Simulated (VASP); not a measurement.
Input for VASP

**INCAR**
```
SYSTEM = CrF2
PREC = Accurate
ENCUT = 520
EDIFF = 1E-6
NELM = 100
ALGO = Normal
LREAL = .FALSE.
LASPH = .TRUE.
ISMEAR = 1
SIGMA = 0.5
GGA = PE
LMAXMIX = 4
ISPIN = 2
MAGMOM = 3.0 0.0 0.0
LORBIT = 10
LWAVE = .FALSE.
LCHARG = .FALSE.
ISIF = 2
```

**POSCAR**
```
CrF2
1
    1.3062090000     0.7541400000     5.0574490000
   -1.3062090000     0.7541400000     5.0574490000
    0.0000000000    -1.5082810000     5.0574490000
Cr F
1 2
Direct
  0.0000000000   0.0000000000   0.0000000000
  0.7523000000   0.7523000000   0.7523000000
  0.5810000000   0.5810000000   0.5810000000
```

**KPOINTS**
```
Automatic mesh
0
Gamma
7 7 7
0 0 0
```

POTCAR, in this order: Cr_pv F (PBE.64 set). Program: vasp_std.

Output of the run:

### standard output
```
 POSCAR found type information on POSCAR CrF
 POSCAR found :  2 types and       3 ions
 Reading from existing POTCAR
 Reading from existing POTCAR
 LDA part: xc-table for (Slater+PW92), standard interpolation
 POSCAR, INCAR and KPOINTS ok, starting setup
 WAVECAR not read
 entering main loop
       N       E                     dE             d eps       ncg     rms          rms(c)
DAV:   1     0.282559105005E+03    0.28256E+03   -0.15066E+04  3344   0.151E+03
DAV:   2    -0.404938067685E+01   -0.28661E+03   -0.27567E+03  3618   0.431E+02
DAV:   3    -0.193425081078E+02   -0.15293E+02   -0.15157E+02  3722   0.112E+02
DAV:   4    -0.195030634280E+02   -0.16056E+00   -0.16032E+00  3787   0.123E+01
DAV:   5    -0.195045501244E+02   -0.14867E-02   -0.14856E-02  3682   0.119E+00    0.195E+01
DAV:   6    -0.177988406138E+02    0.17057E+01   -0.16486E+01  4413   0.430E+01    0.112E+01
DAV:   7    -0.176096462693E+02    0.18919E+00   -0.33374E+00  4079   0.211E+01    0.803E+00
DAV:   8    -0.176083330940E+02    0.13132E-02   -0.17205E-01  3462   0.396E+00    0.342E+00
DAV:   9    -0.176086473775E+02   -0.31428E-03   -0.55182E-02  4266   0.225E+00    0.791E-01
DAV:  10    -0.176090285960E+02   -0.38122E-03   -0.17132E-02  3540   0.133E+00    0.270E-01
DAV:  11    -0.176092475476E+02   -0.21895E-03   -0.91554E-04  3461   0.333E-01    0.847E-02
DAV:  12    -0.176092638051E+02   -0.16258E-04   -0.91311E-05  3553   0.107E-01    0.409E-02
DAV:  13    -0.176092737423E+02   -0.99371E-05   -0.20224E-05  3475   0.374E-02    0.183E-02
DAV:  14    -0.176092794484E+02   -0.57062E-05   -0.75940E-06  3407   0.238E-02    0.946E-03
DAV:  15    -0.176092805471E+02   -0.10987E-05   -0.14725E-06  2692   0.119E-02    0.375E-03
DAV:  16    -0.176092807021E+02   -0.15495E-06   -0.26621E-07  2194   0.480E-03
   1 F= -.17609281E+02 E0= -.17591993E+02  d E =-.518626E-01  mag=     2.0204
```

### OUTCAR
```
------------------------ aborting loop because EDIFF is reached ----------------------------------------
  FORCE on cell =-STRESS in cart. coord.  units (eV):
  Direction    XX          YY          ZZ          XY          YZ          ZX
  --------------------------------------------------------------------------------------
  Total        5.2652899      5.2652929      3.2478892     -0.0000000     -0.0000002      0.0000000
  in kB      282.2183624    282.2185237    174.0861344     -0.0000000     -0.0000115      0.0000000
  external PRESSURE =     246.1743401 kB  Pullay stress =       0.0000000 kB
  volume of cell :       29.89
      direct lattice vectors                 reciprocal lattice vectors
     1.306209000  0.754140000  5.057449000     0.382787134  0.221002192  0.065909396
    -1.306209000  0.754140000  5.057449000    -0.382787134  0.221002192  0.065909396
     0.000000000 -1.508281000  5.057449000     0.000000000 -0.442004384  0.065909352
 POSITION                                       TOTAL-FORCE (eV/Angst)
 -----------------------------------------------------------------------------------
      0.00000      0.00000      0.00000         0.000000      0.000000     -0.003226
      0.00000     -0.00000     11.41416         0.000000     -0.000000      0.964609
      0.00000     -0.00000      8.81513         0.000000      0.000000     -0.961383
 -----------------------------------------------------------------------------------
    total drift:                                0.000000      0.000011      0.000134
  FREE ENERGIE OF THE ION-ELECTRON SYSTEM (eV)
  ---------------------------------------------------
  free  energy   TOTEN  =       -17.6092807021 eV

  energy  without entropy=      -17.5574180721  energy(sigma->0) =      -17.59199316

 total charge

# of ion       s       p       d       tot
------------------------------------------
    1        0.266   6.321   4.291  10.879
    2        1.747   4.355   0.000   6.102
    3        1.747   4.355   0.000   6.102
--------------------------------------------------
tot          3.761  15.030   4.291  23.082

 magnetization (x)

# of ion       s       p       d       tot
------------------------------------------
    1        0.002   0.004   1.862   1.867
    2        0.004   0.047   0.000   0.051
    3        0.004   0.047   0.000   0.052
--------------------------------------------------
tot          0.010   0.098   1.862   1.970
```
(Selected blocks of OUTCAR.)

**Question.** The run ends quietly. Is anything wrong with it?

**Answer.** The cause: the smearing width, SIGMA = 0.5 eV, is far too large. The entropy term is about 0.05 eV per cell, and the moment drifts off a whole number. The material has no gap in this structure at this level, so Methfessel-Paxton smearing as such is not the fault. The run ends without an error. Against the sound run, the energy per atom (σ→0) increases by 0.003 eV/atom; the pressure rises by 0.51 GPa; the largest force rises by 0.052 eV/Å; the cell moment increases by 0.02 μB. To mend it, set ISMEAR = 0, set SIGMA = 0.05.

The mended run (PBE GGA, plane waves, VASP's PBE PAW potentials (set 64)) converges, and its OSZICAR ends with
```
   1 F= -.17602270E+02 E0= -.17600310E+02  d E =-.391810E-02  mag=     2.0000
```

The structure was generated: CrF2 was put into the 3R-MoS2 type (R3m), which need not be its known phase. The cell was not relaxed at this level, and is under strong pressure. Both runs started from 3 μB on Cr and ended near 2 μB per cell; a high-spin start was not compared.
